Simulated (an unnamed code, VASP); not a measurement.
# Cross-check of Al14Ga6As7 (Al/GaAs(001) contact) between VASP and the unnamed code, part 2 of 3

One calculation is typed for both programs; each brings its own data sets. How far apart do they land? Of the first pair: The structure shown is the start of the unnamed-code relaxation below; VASP solves that cell, so the two are compared at the walk's first step.

VASP 6.6.1 and the unnamed code.

So far: The structure; the unnamed code: relaxation, PBE.

## (3) VASP: single point, PBE, start cell, pair 1

Level of this step: PBE; plane waves and PAW (Al, As, Ga_d) (VASP).

The same cell, functional, mesh and smearing now go to VASP, with its own data sets.

Lines of VASP's logs that name or quote its potential files are left out.

INCAR reads:

```
SYSTEM = Al14Ga6As7
PREC = Accurate
ENCUT = 400
EDIFF = 1E-06
NELM = 120
ISMEAR = -1
SIGMA = 0.05
LREAL = .FALSE.
ALGO = Normal
GGA = PE
NBANDS = 96
LORBIT = 11
LWAVE = .FALSE.
LCHARG = .FALSE.
ISIF = 2
LASPH = .TRUE.
GGA_COMPAT = .FALSE.
KPAR = 4
```

POSCAR reads:

```
Al14Ga6As7
1.0
    3.9972750000      0.0000000000      0.0000000000
    0.0000000000      3.9972750000      0.0000000000
    0.0000000000      0.0000000000     32.3744680000
Al As Ga
14 7 6
Direct
    0.4999998749      0.9999998749      0.0000000000
    0.9999998749      0.4999998749      0.0000000000
    0.9999998749      0.9999998749      0.0634011345
    0.4999998749      0.4999998749      0.0634011345
    0.4999998749      0.9999998749      0.1268022690
    0.9999998749      0.4999998749      0.1268022690
    0.9999998749      0.9999998749      0.1902034035
    0.4999998749      0.4999998749      0.1902034035
    0.4999998749      0.9999998749      0.2536045380
    0.9999998749      0.4999998749      0.2536045380
    0.9999998749      0.9999998749      0.3170056725
    0.4999998749      0.4999998749      0.3170056725
    0.4999998749      0.9999998749      0.3804068070
    0.9999998749      0.4999998749      0.3804068070
    0.9999998749      0.9999998749      0.4282840416
    0.4999998749      0.4999998749      0.5155904956
    0.9999998749      0.9999998749      0.6028969495
    0.4999998749      0.4999998749      0.6902034035
    0.9999998749      0.9999998749      0.7775098575
    0.4999998749      0.4999998749      0.8648163114
    0.9999998749      0.9999998749      0.9521227654
    0.4999998749      0.9999998749      0.4719372686
    0.9999998749      0.4999998749      0.5592437226
    0.4999998749      0.9999998749      0.6465501765
    0.9999998749      0.4999998749      0.7338566305
    0.4999998749      0.9999998749      0.8211630844
    0.9999998749      0.4999998749      0.9084695384
```

KPOINTS reads:

```
Automatic mesh
0
Gamma
8 8 1
0 0 0
```

PAW data sets: Al, As and Ga_d (PBE family, release 64).

On the command line:

```sh
$ mpirun -np 4 vasp_std
```

Numbers of over 12 decimals in the logs are rounded to 6 here.

What it wrote:

```text
[banner, memory and clock lines left out]
running    4 mpi-ranks, on    1 nodes
 distrk:  each k-point on    1 cores,    4 groups
 distr:  one band on    1 cores,    1 groups

 POSCAR found type information on POSCAR AlAsGa
 POSCAR found :  3 types and      27 ions
|                                                                             |
|               ----> ADVICE to this user running VASP <----                  |
|                                                                             |
|     You have a (more or less) 'large supercell' and for larger cells it     |
|     might be more efficient to use real-space projection operators.         |
|     Therefore, try LREAL= Auto in the INCAR file.                           |
|     Mind: For very accurate calculation, you might also keep the            |
|     reciprocal projection scheme (i.e. LREAL=.FALSE.).                      |
|                                                                             |

 LDA part: xc-table for (Slater+PW92), standard interpolation
 POSCAR, INCAR and KPOINTS ok, starting setup
 FFT: planning ... GRIDC
 FFT: planning ... GRID_SOFT
 FFT: planning ... GRID
 WAVECAR not read
 entering main loop
       N       E                     dE             d eps       ncg     rms          rms(c)
DAV:   1     0.114853171697E+04    0.11485E+04   -0.51955E+04  2888   0.154E+03
DAV:   2     0.911132790761E+02   -0.10574E+04   -0.10189E+04  3360   0.425E+02
DAV:   3    -0.895879516484E+02   -0.18070E+03   -0.16901E+03  3328   0.146E+02
DAV:   4    -0.106621324810E+03   -0.17033E+02   -0.16407E+02  3848   0.423E+01
DAV:   5    -0.107285371133E+03   -0.66405E+00   -0.65689E+00  3896   0.879E+00    0.944E+00
DAV:   6    -0.119073349946E+03   -0.11788E+02   -0.31008E+01  4120   0.337E+01    0.116E+01
DAV:   7    -0.104597630799E+03    0.14476E+02   -0.10014E+02  3896   0.250E+01    0.544E+00
DAV:   8    -0.104556918304E+03    0.40712E-01   -0.13454E+01  3632   0.911E+00    0.230E+00
DAV:   9    -0.104547588486E+03    0.93298E-02   -0.21576E+00  3568   0.484E+00    0.965E-01
DAV:  10    -0.104528997254E+03    0.18591E-01   -0.28806E-01  3480   0.218E+00    0.571E-01
DAV:  11    -0.104525558515E+03    0.34387E-02   -0.73239E-02  4296   0.127E+00    0.267E-01
DAV:  12    -0.104527234276E+03   -0.16758E-02   -0.19201E-02  3448   0.777E-01    0.223E-01
DAV:  13    -0.104527493409E+03   -0.25913E-03   -0.33822E-03  4264   0.236E-01    0.159E-01
DAV:  14    -0.104527821922E+03   -0.32851E-03   -0.12096E-03  3344   0.143E-01    0.382E-02
DAV:  15    -0.104527823701E+03   -0.17797E-05   -0.28212E-04  3816   0.145E-01    0.198E-02
DAV:  16    -0.104527837929E+03   -0.14228E-04   -0.21958E-04  3392   0.507E-02    0.173E-02
DAV:  17    -0.104527844548E+03   -0.66185E-05   -0.34167E-05  3712   0.450E-02    0.821E-03
DAV:  18    -0.104527843475E+03    0.10728E-05   -0.17838E-05  3336   0.231E-02    0.420E-03
DAV:  19    -0.104527843536E+03   -0.60827E-07   -0.50961E-06  3208   0.108E-02
   1 F= -.10452784E+03 E0= -.10449306E+03  d E =-.695669E-01
```

Hardware: 4 MPI ranks of AMD EPYC 9R45 (Zen 5), shared host.

From OUTCAR (step 3):

```text
ion  position               nearest neighbor table
   1  0.500  1.000  0.000-  21 2.53  21 2.53   2 2.83   2 2.83   2 2.83   2 2.83   3 2.86   3 2.86
                             4 2.86   4 2.86
   2  1.000  0.500  0.000-  21 2.53  21 2.53   1 2.83   1 2.83   1 2.83   1 2.83   3 2.86   4 2.86
                             4 2.86   3 2.86  27 2.96
   3  1.000  1.000  0.063-   4 2.83   4 2.83   4 2.83   4 2.83   2 2.86   1 2.86   1 2.86   2 2.86
                             5 2.86   6 2.86   5 2.86   6 2.86
   4  0.500  0.500  0.063-   3 2.83   3 2.83   3 2.83   3 2.83   2 2.86   2 2.86   1 2.86   1 2.86
                             5 2.86   6 2.86   6 2.86   5 2.86
   5  0.500  1.000  0.127-   6 2.83   6 2.83   6 2.83   6 2.83   8 2.86   8 2.86   7 2.86   7 2.86
                             3 2.86   4 2.86   4 2.86   3 2.86
   6  1.000  0.500  0.127-   5 2.83   5 2.83   5 2.83   5 2.83   7 2.86   8 2.86   8 2.86   7 2.86
                             4 2.86   3 2.86   4 2.86   3 2.86
   7  1.000  1.000  0.190-   8 2.83   8 2.83   8 2.83   8 2.83  10 2.86   6 2.86   6 2.86  10 2.86
                             5 2.86   5 2.86   9 2.86   9 2.86
   8  0.500  0.500  0.190-   7 2.83   7 2.83   7 2.83   7 2.83  10 2.86   5 2.86   6 2.86   9 2.86
                             6 2.86   5 2.86  10 2.86   9 2.86
   9  0.500  1.000  0.254-  10 2.83  10 2.83  10 2.83  10 2.83   8 2.86   7 2.86   7 2.86   8 2.86
                            11 2.86  12 2.86  11 2.86  12 2.86
  10  1.000  0.500  0.254-   9 2.83   9 2.83   9 2.83   9 2.83   8 2.86   8 2.86   7 2.86   7 2.86
                            11 2.86  12 2.86  12 2.86  11 2.86
  11  1.000  1.000  0.317-  12 2.83  12 2.83  12 2.83  12 2.83  14 2.86  14 2.86  13 2.86  13 2.86
                             9 2.86  10 2.86  10 2.86   9 2.86
  12  0.500  0.500  0.317-  11 2.83  11 2.83  11 2.83  11 2.83  13 2.86  14 2.86  14 2.86  13 2.86
                            10 2.86   9 2.86  10 2.86   9 2.86
  13  0.500  1.000  0.380-  15 2.53  15 2.53  14 2.83  14 2.83  14 2.83  14 2.83  11 2.86  12 2.86
                            12 2.86  11 2.86  22 2.96
  14  1.000  0.500  0.380-  15 2.53  15 2.53  13 2.83  13 2.83  13 2.83  13 2.83  12 2.86  12 2.86
                            11 2.86  11 2.86
  15  1.000  1.000  0.428-  22 2.45  22 2.45  13 2.53  14 2.53  13 2.53  14 2.53
  16  0.500  0.500  0.516-  22 2.45  23 2.45  22 2.45  23 2.45
  17  1.000  1.000  0.603-  23 2.45  23 2.45  24 2.45  24 2.45
  18  0.500  0.500  0.690-  24 2.45  25 2.45  24 2.45  25 2.45
  19  1.000  1.000  0.778-  26 2.45  26 2.45  25 2.45  25 2.45
  20  0.500  0.500  0.865-  26 2.45  27 2.45  26 2.45  27 2.45
  21  1.000  1.000  0.952-  27 2.45  27 2.45   1 2.53   2 2.53   2 2.53   1 2.53
  22  0.500  1.000  0.472-  15 2.45  16 2.45  16 2.45  15 2.45  13 2.96
  23  1.000  0.500  0.559-  17 2.45  17 2.45  16 2.45  16 2.45
  24  0.500  1.000  0.647-  17 2.45  18 2.45  18 2.45  17 2.45
  25  1.000  0.500  0.734-  18 2.45  19 2.45  19 2.45  18 2.45
  26  0.500  1.000  0.821-  19 2.45  19 2.45  20 2.45  20 2.45
  27  1.000  0.500  0.908-  20 2.45  21 2.45  21 2.45  20 2.45   2 2.96

  LATTYP: Found a simple tetragonal cell.
 ALAT       =     3.9972750000
 C/A-ratio  =     8.0991345354

 Subroutine GETGRP returns: Found  8 space group operations
 (whereof  4 operations were pure point group operations)

The static configuration has the point symmetry C_2v.
 The point group associated with its full space group is D_2d.

 Found     15 irreducible k-points:

   k-points           NKPTS =     15   k-points in BZ     NKDIM =     15   number of bands    NBANDS=     96

   dimension x,y,z NGX =    28 NGY =   28 NGZ =  216
   dimension x,y,z NGXF=    56 NGYF=   56 NGZF=  432

   ENCUT  =  400.0 eV  29.40 Ry    5.42 a.u.   6.52  6.52 52.79*2*pi/ulx,y,z

   NELECT =     155.0000    total number of electrons

 k-points in reciprocal lattice and weights: Automatic mesh
   0.00000000  0.00000000  0.00000000       0.016
   0.12500000  0.00000000  0.00000000       0.062
   0.25000000  0.00000000  0.00000000       0.062
   0.37500000  0.00000000  0.00000000       0.062
   0.50000000  0.00000000  0.00000000       0.031
   0.12500000  0.12500000  0.00000000       0.062
   0.25000000  0.12500000  0.00000000       0.125
   0.37500000  0.12500000  0.00000000       0.125
   0.50000000  0.12500000  0.00000000       0.062
[...]
0.50000000  0.37500000  0.00000000       0.062
   0.50000000  0.50000000  0.00000000       0.016

 average (electrostatic) potential at core
       1 -74.7552       2 -74.6372       3 -74.2559       4 -74.3946       5 -74.3342
       6 -74.3400       7 -74.3395       8 -74.4189       9 -74.3400      10 -74.3342
      11 -74.2560      12 -74.3947      13 -74.6373      14 -74.7553      15 -48.9720
      16 -48.6441      17 -48.5982      18 -48.5880      19 -48.5982      20 -48.6440
      21 -48.9719      22 -64.7675      23 -64.6663      24 -64.6439      25 -64.6440
      26 -64.6663      27 -64.7674

 E-fermi :   6.2931

 k-point     1 :       0.0000    0.0000    0.0000
  band No.  band energies     occupation
    ...
     77       6.0112      1.99290
     78       6.0279      1.99009
     79       6.1009      1.95803
     80       6.2505      1.40144
     81       6.2505      1.40143
     82       6.6259      0.00257
     83       6.8821      0.00002
     84       7.1467      0.00000
     85       7.2003      0.00000
     86       7.4519      0.00000
    ...

 k-point     2 :       0.1250    0.0000    0.0000
  band No.  band energies     occupation
    ...
     74       5.4679      2.00000
     75       5.9272      1.99867
     76       6.1646      1.85770
     77       6.2863      1.06754
     78       6.3449      0.52329
     79       6.4032      0.19907
     80       6.6544      0.00145
     81       7.0044      0.00000
     82       7.0779      0.00000
     83       7.3099      0.00000
    ...

 k-point     3 :       0.2500    0.0000    0.0000
  band No.  band energies     occupation
    ...
     73       5.4796      2.00000
     74       5.6276      2.00000
     75       5.8682      1.99959
     76       6.1864      1.78807
     77       6.3050      0.88120
     78       6.6200      0.00289
     79       6.6297      0.00238
     80       7.2355      0.00000
     81       7.3742      0.00000
     82       7.5035      0.00000
    ...

  Total       12.5693313     12.5693313     15.7443613      0.0000000      0.0000000      0.0000000
  in kB       38.9306863     38.9306863     48.7646301      0.0000000      0.0000000      0.0000000
  external PRESSURE =      42.2086676 kB  Pullay stress =       0.0000000 kB

  energy-cutoff  :      400.00
  volume of cell :      517.29
      direct lattice vectors                 reciprocal lattice vectors
     3.997275000  0.000000000  0.000000000     0.250170429  0.000000000  0.000000000
     0.000000000  3.997275000  0.000000000     0.000000000  0.250170429  0.000000000
     0.000000000  0.000000000 32.374468000     0.000000000  0.000000000  0.030888538

 POSITION                                       TOTAL-FORCE (eV/Angst)
 -----------------------------------------------------------------------------------
      1.99864      3.99727      0.00000         0.000000      0.000000      0.800869
      3.99727      1.99864      0.00000         0.000000      0.000000      1.586655
      3.99727      3.99727      2.05258         0.000000      0.000000      0.256330
      1.99864      1.99864      2.05258         0.000000      0.000000     -0.353474
      1.99864      3.99727      4.10516         0.000000      0.000000      0.008052
      3.99727      1.99864      4.10516         0.000000      0.000000     -0.000313
      3.99727      3.99727      6.15773         0.000000      0.000000     -0.000000
      1.99864      1.99864      6.15773         0.000000      0.000000     -0.000000
      1.99864      3.99727      8.21031         0.000000      0.000000      0.000313
      3.99727      1.99864      8.21031         0.000000      0.000000     -0.008052
      3.99727      3.99727     10.26289         0.000000      0.000000     -0.256330
      1.99864      1.99864     10.26289         0.000000      0.000000      0.353474
      1.99864      3.99727     12.31547         0.000000      0.000000     -1.586655
      3.99727      1.99864     12.31547         0.000000      0.000000     -0.800869
      3.99727      3.99727     13.86547         0.000000      0.000000      0.856741
      1.99864      1.99864     16.69197         0.000000      0.000000      0.040396
      3.99727      3.99727     19.51847         0.000000      0.000000     -0.020577
      1.99864      1.99864     22.34497         0.000000      0.000000     -0.000000
      3.99727      3.99727     25.17147         0.000000      0.000000      0.020577
      1.99864      1.99864     27.99797         0.000000      0.000000     -0.040396
      3.99727      3.99727     30.82447         0.000000      0.000000     -0.856741
      1.99864      3.99727     15.27872         0.000000      0.000000      0.969770
      3.99727      1.99864     18.10522         0.000000      0.000000      0.077558
      1.99864      3.99727     20.93172         0.000000      0.000000      0.006534
      3.99727      1.99864     23.75822         0.000000      0.000000     -0.006534
      1.99864      3.99727     26.58472         0.000000      0.000000     -0.077558
      3.99727      1.99864     29.41122         0.000000      0.000000     -0.969770
 -----------------------------------------------------------------------------------
    total drift:                                0.001426      0.001426      0.000042

  FREE ENERGIE OF THE ION-ELECTRON SYSTEM (eV)
  ---------------------------------------------------
  free  energy   TOTEN  =      -104.5278435359 eV

  energy  without entropy=     -104.4582766349  energy(sigma->0) =     -104.49306009

 total charge
# of ion       s       p       d       tot
------------------------------------------
    1        0.411   0.351   0.000   0.762
    2        0.454   0.333   0.000   0.787
    3        0.431   0.349   0.000   0.780
    4        0.427   0.334   0.000   0.761
    5        0.428   0.344   0.000   0.772
    6        0.432   0.340   0.000   0.772
    7        0.429   0.344   0.000   0.773
    8        0.424   0.339   0.000   0.764
    9        0.432   0.340   0.000   0.772
   10        0.428   0.344   0.000   0.772
   11        0.431   0.349   0.000   0.780
   12        0.427   0.334   0.000   0.761
   13        0.454   0.333   0.000   0.787
   14        0.411   0.351   0.000   0.762
   15        1.237   1.603   0.064   2.904
   16        1.217   1.589   0.032   2.838
   17        1.212   1.596   0.032   2.839
   18        1.211   1.597   0.032   2.840
   19        1.212   1.596   0.032   2.839
   20        1.217   1.589   0.032   2.838
   21        1.237   1.603   0.064   2.904
   22        0.932   0.780   9.999  11.710
   23        0.886   0.798   9.995  11.679
   24        0.884   0.802   9.994  11.680
   25        0.884   0.802   9.994  11.680
   26        0.886   0.798   9.995  11.679
   27        0.932   0.780   9.999  11.710
--------------------------------------------------
tot         19.964  20.716  60.263 100.943

[... 3 further parts left out ...]
```

The run ends at a pressure of 4.22 GPa, with forces up to 1.6 eV/Å.

## (4) Side by side

Known differences besides the potentials themselves: the data sets hold 225 valence electrons in the unnamed code (on its default PAW (the set named soft_2) files) and 155 in VASP; the cutoff is 420 eV in the unnamed code and 400 eV in VASP. Total energies have different zeros and are not compared.

Forces on 7 of the 27 atoms, those with the largest forces and the largest differences (eV/Å; atoms numbered as in POSCAR):

| atom | unnamed code x, y, z | VASP x, y, z |
| --- | --- | --- |
| Al2 | 0.000, 0.000, 1.570 | 0.000, 0.000, 1.587 |
| Al13 | 0.000, 0.000, -1.570 | 0.000, 0.000, -1.587 |
| Al14 | 0.000, 0.000, -0.786 | 0.000, 0.000, -0.801 |
| As15 | 0.000, 0.000, 0.847 | 0.000, 0.000, 0.857 |
| As21 | 0.000, 0.000, -0.847 | 0.000, 0.000, -0.857 |
| Ga22 | 0.000, 0.000, 0.967 | 0.000, 0.000, 0.970 |
| Ga27 | 0.000, 0.000, -0.967 | 0.000, 0.000, -0.970 |

The forces differ by 3.9 meV/Å r.m.s., which is 1.1 % of the r.m.s. force of 0.352 eV/Å (both taken over all components).

## (5) the unnamed code: relaxation, PBE

This run makes the geometry at which the two programs are then compared. The cell compared in this pair holds 541.52 Å³, against 517.29 Å³ for the pair before.

The structure compared here is the end of the unnamed-code relaxation.

This is the run of step 2 again, met here at its other cell.

[end of part 2 of 3]

[Lines on the potential files, build, host, timing and source positions are cut from VASP's logs without a mark.]

[Logs are printed without paths, hosts, clocks, repeated set-up lines and the standing remarks that a program may print on its own settings, such as how far it seeks lower states.]

[Hosts, paths, dates, database ids (printed as entryN), source tags and the programs' standing remarks are cut or masked in the printed files.]

[VASP runs that did not converge can be left out without a line of their own.]
